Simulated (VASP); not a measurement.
## CeHSe (space group P6_3/mmc): computed properties

Computed with PBEsol GGA, VASP's PBE PAW potentials (set 64) (plane waves; VASP).

```json
{
 "space_group": "P6_3/mmc (194)",
 "cell": "a = 3.946 Å, b = 3.946 Å, c = 7.742 Å, α = 90.00°, β = 90.00°, γ = 120.00°",
 "volume_per_atom": "17.40 Å³/atom",
 "band gap (over mesh and band path)": "none (metal, semimetal or under 0.01 eV)",
 "cell_moment": "1.95 μB",
 "band_gap_with_spin_orbit_coupling": "none (metallic)",
 "density": "7.00 g/cm³"
}
```

Space group P6₃/mmc (No. 194); a = b = 3.9464 Å, c = 7.7421 Å, α = β = 90.00°, γ = 120.00°

| atom | site | symmetry | x | y | z |
|---|---|---|---|---|---|
| Ce | 2c | -6m2 | 0.3333 | 0.6667 | 0.2500 |
| H | 2d | -6m2 | 0.6667 | 0.3333 | 0.2500 |
| Se | 2a | -3m. | 0.0000 | 0.0000 | 0.0000 |

No Hubbard U was used. Semilocal functionals such as PBEsol describe localised Ce 4f electrons poorly and can leave a partly filled 4f band at the Fermi level, so the missing gap doesn't show that the real compound is a metal. The run has a spin-polarised start. The two Ce moments in the cell came out parallel. Other spin orders were not tried in this run.

The structure comes from a computed database's CeHSe entry (P6_3/mmc); how it stands against other phases isn't given here. It was relaxed first, which changed the volume by -8 %. Symmetry was kept, so distortions that lower it aren't found.
